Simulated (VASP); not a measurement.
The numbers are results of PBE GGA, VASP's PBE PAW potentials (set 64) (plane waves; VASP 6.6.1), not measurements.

The input files of a VASP run:

File KPOINTS:
```
Automatic mesh
0
Gamma
7 7 4
0 0 0
```

**POSCAR**
```
PtS2
1
    3.4745710000     0.0000000000     0.0000000000
   -1.7372860000     3.0090670000     0.0000000000
    0.0000000000     0.0000000000     5.4800910000
Pt S
1 2
Direct
  0.0000000000   0.0000000000   0.0000000000
  0.6666670000   0.3333330000   0.7796600000
  0.3333330000   0.6666670000   0.2203400000
```

**INCAR**
```
SYSTEM  =  PtS2
PREC  =  Accurate; ENCUT  =  300; LREAL  =  .FALSE.
LASPH  =  .TRUE.
EDIFF  =  1E-6; NELM  =  100; ALGO  =  Normal
LMAXMIX  =  6
ISMEAR  =  -1; SIGMA  =  0.01
GGA  =  PE
ISIF  =  2
LWAVE  =  .FALSE.; LCHARG  =  .FALSE.
```

POTCAR, in this order: Pt S (PBE.64 set). Program: vasp_std.

The resulting files:

OSZICAR:
```
       N       E                     dE             d eps       ncg     rms          rms(c)
DAV:   1     0.787573866243E+02    0.78757E+02   -0.76839E+03   888   0.818E+02
DAV:   2    -0.135903361485E+02   -0.92348E+02   -0.89986E+02  1113   0.195E+02
DAV:   3    -0.166357339324E+02   -0.30454E+01   -0.30375E+01  1099   0.409E+01
DAV:   4    -0.166675103675E+02   -0.31776E-01   -0.31772E-01  1107   0.433E+00
DAV:   5    -0.166681887164E+02   -0.67835E-03   -0.67832E-03  1127   0.593E-01    0.208E+01
DAV:   6    -0.154831961404E+02    0.11850E+01   -0.75050E+00   847   0.284E+01    0.130E+01
DAV:   7    -0.153172873444E+02    0.16591E+00   -0.12594E+00   868   0.124E+01    0.633E+00
DAV:   8    -0.152962773505E+02    0.21010E-01   -0.67569E-02  1085   0.210E+00    0.119E+00
DAV:   9    -0.152920294189E+02    0.42479E-02   -0.15196E-02  1029   0.140E+00    0.197E-01
DAV:  10    -0.152923272575E+02   -0.29784E-03   -0.16522E-03  1085   0.310E-01    0.114E-01
DAV:  11    -0.152923724978E+02   -0.45240E-04   -0.75793E-05  1092   0.666E-02    0.370E-02
DAV:  12    -0.152923764629E+02   -0.39651E-05   -0.24545E-05  1071   0.494E-02    0.118E-02
DAV:  13    -0.152923773902E+02   -0.92730E-06   -0.20249E-06   917   0.147E-02
   1 F= -.15292377E+02 E0= -.15292377E+02  d E =-.466905E-11
```

File OUTCAR:
```
------------------------ aborting loop because EDIFF is reached ----------------------------------------
  FORCE on cell =-STRESS in cart. coord.  units (eV):
  Direction    XX          YY          ZZ          XY          YZ          ZX
  --------------------------------------------------------------------------------------
  Total        4.4715641      4.4715648      2.7073221     -0.0000007     -0.0000000      0.0000000
  in kB      125.0400747    125.0400952     75.7058952     -0.0000208     -0.0000000      0.0000000
  external PRESSURE =     108.5953551 kB  Pullay stress =       0.0000000 kB
  volume of cell :       57.30
      direct lattice vectors                 reciprocal lattice vectors
     3.474571000  0.000000000  0.000000000     0.287805315  0.166164510  0.000000000
    -1.737286000  3.009067000  0.000000000     0.000000000  0.332328925  0.000000000
     0.000000000  0.000000000  5.480091000     0.000000000  0.000000000  0.182478722
 POSITION                                       TOTAL-FORCE (eV/Angst)
 -----------------------------------------------------------------------------------
      0.00000      0.00000      0.00000         0.000000      0.000000      0.000000
      1.73729      1.00302      4.27261         0.000000     -0.000000     -0.969649
     -0.00000      2.00605      1.20748        -0.000000      0.000000      0.969649
 -----------------------------------------------------------------------------------
    total drift:                               -0.000000     -0.000000      0.000000
  FREE ENERGIE OF THE ION-ELECTRON SYSTEM (eV)
  ---------------------------------------------------
  free  energy   TOTEN  =       -15.2923773902 eV

  energy  without entropy=      -15.2923773902  energy(sigma->0) =      -15.29237739
```
(Selected blocks of OUTCAR.)

### OUTCAR
```
 val. band max:        5.8964653705   @ k =   0.0000   0.1429   0.2500

 cond. band min:       7.1185467968   @ k =   0.0000   0.2857   0.2500


 Fermi energy:         6.1148255093

 k-point     1 :       0.0000    0.0000    0.0000
  band No.  band energies     occupation
      1      -9.2461      2.00000
      2      -6.4373      2.00000
      3      -0.7017      2.00000
      4      -0.6478      2.00000
      5      -0.6478      2.00000
      6       2.2304      2.00000
      7       2.2304      2.00000
      8       4.2423      2.00000
      9       5.1775      2.00000
     10       5.1775      2.00000
     11       5.6617      2.00000
     12       8.7944      0.00000
     13       8.7944      0.00000
     14      11.3295      0.00000
     15      11.8797      0.00000

 k-point     2 :       0.1429   -0.0000    0.0000
  band No.  band energies     occupation
      1      -8.9657      2.00000
      2      -6.5426      2.00000
      3      -0.5545      2.00000
      4      -0.4760      2.00000
      5      -0.4053      2.00000
      6       1.8036      2.00000
      7       2.0464      2.00000
      8       3.6587      2.00000
      9       5.0911      2.00000
     10       5.2232      2.00000
     11       5.8013      2.00000
     12       7.8824      0.00000
     13       8.5560      0.00000
     14      12.3277      0.00000
     15      12.8405      0.00000

 k-point     3 :       0.2857   -0.0000    0.0000
  band No.  band energies     occupation
      1      -8.2296      2.00000
      2      -6.7689      2.00000
      3      -0.4252      2.00000
      4      -0.1366      2.00000
      5       0.3918      2.00000
      6       0.6980      2.00000
      7       1.9579      2.00000
      8       3.0902      2.00000
      9       4.5648      2.00000
     10       4.7610      2.00000
     11       5.1069      2.00000
     12       7.8115      0.00000
     13       8.5528      0.00000
     14      11.7545      0.00000
     15      13.8459      0.00000
...
```

At this cut-off the stress carries a Pulay error, which pulls relaxed volumes low. Unless said otherwise, spin-orbit coupling is left out, though it shifts the bands of the heavy elements here.

The structure is a scaled copy of a computed database's PtS2 entry; how it stands against other phases isn't given here. PBE leaves out the dispersion that binds the layers of PtS2, so it favours too wide a layer spacing. Against PBE's own equilibrium, not the measured crystal, the cell is compressed, as the large positive pressure shows, and neither it nor the atoms were relaxed, so the energy and bands aren't those of PtS2 at equilibrium.
